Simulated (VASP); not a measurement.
OSZICAR of a VASP run on Mg2Sn (antifluorite):

OSZICAR:
```
       N       E                     dE             d eps       ncg     rms          rms(c)
DAV:   1     0.536306107251E+02    0.53631E+02   -0.89236E+03   520   0.147E+03
DAV:   2    -0.413526552875E+02   -0.94983E+02   -0.93304E+02   540   0.333E+02
DAV:   3    -0.487536006799E+02   -0.74009E+01   -0.73777E+01   678   0.900E+01
DAV:   4    -0.489527271913E+02   -0.19913E+00   -0.19908E+00   616   0.160E+01
DAV:   5    -0.489607281108E+02   -0.80009E-02   -0.80008E-02   736   0.298E+00    0.319E+00
DAV:   6    -0.466664353294E+02    0.22943E+01   -0.67592E-01   565   0.114E+01    0.156E+00
DAV:   7    -0.460858068769E+02    0.58063E+00   -0.93821E-01   610   0.848E+00    0.374E-01
DAV:   8    -0.464775985072E+02   -0.39179E+00   -0.65170E-01   535   0.931E+00    0.472E-01
DAV:   9    -0.464973697285E+02   -0.19771E-01   -0.13805E-02   655   0.151E+00    0.401E-01
DAV:  10    -0.465515030454E+02   -0.54133E-01   -0.22450E-01   520   0.758E+00    0.331E-01
DAV:  11    -0.464959956206E+02    0.55507E-01   -0.75482E-02   520   0.401E+00    0.153E-01
DAV:  12    -0.465092558138E+02   -0.13260E-01   -0.10126E-02   520   0.151E+00    0.143E-01
DAV:  13    -0.465436344594E+02   -0.34379E-01   -0.68173E-02   520   0.275E+00    0.891E-02
DAV:  14    -0.465451162537E+02   -0.14818E-02   -0.15175E-02   530   0.161E+00    0.979E-02
DAV:  15    -0.465451957132E+02   -0.79460E-04   -0.11162E-03   605   0.401E-01    0.119E-01
DAV:  16    -0.465429154330E+02    0.22803E-02   -0.10321E-02   520   0.107E+00    0.924E-02
DAV:  17    -0.465391702748E+02    0.37452E-02   -0.31698E-03   530   0.803E-01    0.789E-02
DAV:  18    -0.465458067506E+02   -0.66365E-02   -0.21151E-02   520   0.151E+00    0.319E-02
DAV:  19    -0.465448560055E+02    0.95075E-03   -0.20925E-03   540   0.601E-01    0.300E-02
DAV:  20    -0.465448713253E+02   -0.15320E-04   -0.30747E-04   565   0.261E-01    0.211E-02
DAV:  21    -0.465453605111E+02   -0.48919E-03   -0.54973E-03   520   0.899E-01    0.192E-02
DAV:  22    -0.465452740968E+02    0.86414E-04   -0.26657E-04   560   0.203E-01    0.182E-02
DAV:  23    -0.465452697936E+02    0.43032E-05   -0.93202E-05   535   0.129E-01    0.122E-02
DAV:  24    -0.465452926653E+02   -0.22872E-04   -0.16196E-05   545   0.481E-02    0.993E-03
DAV:  25    -0.465452979538E+02   -0.52885E-05   -0.99568E-05   545   0.106E-01    0.454E-03
DAV:  26    -0.465452981904E+02   -0.23658E-06   -0.18294E-05   540   0.449E-02    0.668E-03
DAV:  27    -0.465453076424E+02   -0.94520E-05   -0.16642E-05   540   0.492E-02    0.727E-03
DAV:  28    -0.465453103540E+02   -0.27116E-05   -0.81366E-06   550   0.394E-02    0.469E-03
DAV:  29    -0.465453201956E+02   -0.98416E-05   -0.53485E-06   540   0.282E-02    0.262E-03
DAV:  30    -0.465453170209E+02    0.31747E-05   -0.20794E-06   580   0.163E-02    0.112E-03
DAV:  31    -0.465453273363E+02   -0.10315E-04   -0.31320E-06   540   0.235E-02    0.502E-04
DAV:  32    -0.465453340487E+02   -0.67124E-05   -0.87740E-07   560   0.151E-02    0.708E-04
DAV:  33    -0.465453313289E+02    0.27198E-05   -0.18545E-07   543   0.634E-03    0.533E-04
DAV:  34    -0.465453302938E+02    0.10351E-05   -0.55144E-07   540   0.860E-03    0.463E-04
DAV:  35    -0.465453293647E+02    0.92904E-06   -0.33400E-08   310   0.230E-03    0.284E-04
DAV:  36    -0.465453289712E+02    0.39353E-06   -0.25832E-08   300   0.203E-03    0.293E-04
DAV:  37    -0.465453284839E+02    0.48731E-06   -0.25070E-08   290   0.209E-03    0.198E-04
DAV:  38    -0.465453282535E+02    0.23039E-06   -0.82652E-09   290   0.116E-03    0.141E-04
DAV:  39    -0.465453282009E+02    0.52576E-07   -0.12158E-09   280   0.368E-04
   1 F= -.46545328E+02 E0= -.46545328E+02  d E =0.000000E+00
       N       E                     dE             ncg
       N       E                     dE             ncg
       N       E                     dE             ncg
```

Problem. Which electronic solver shows in the log?

Solution. It is blocked Davidson (ALGO = Normal, or the opening steps of other solvers). The INCAR had ALGO = Normal.

Problem. Can the final energy be trusted as converged?

Solution. The run converged. It stopped with EDIFF = 1E-7, NELM = 100 (SCAN meta-GGA, plane waves, VASP's PBE PAW potentials (set 64)).

The compound is Mg2Sn in the antifluorite structure. It was relaxed first.
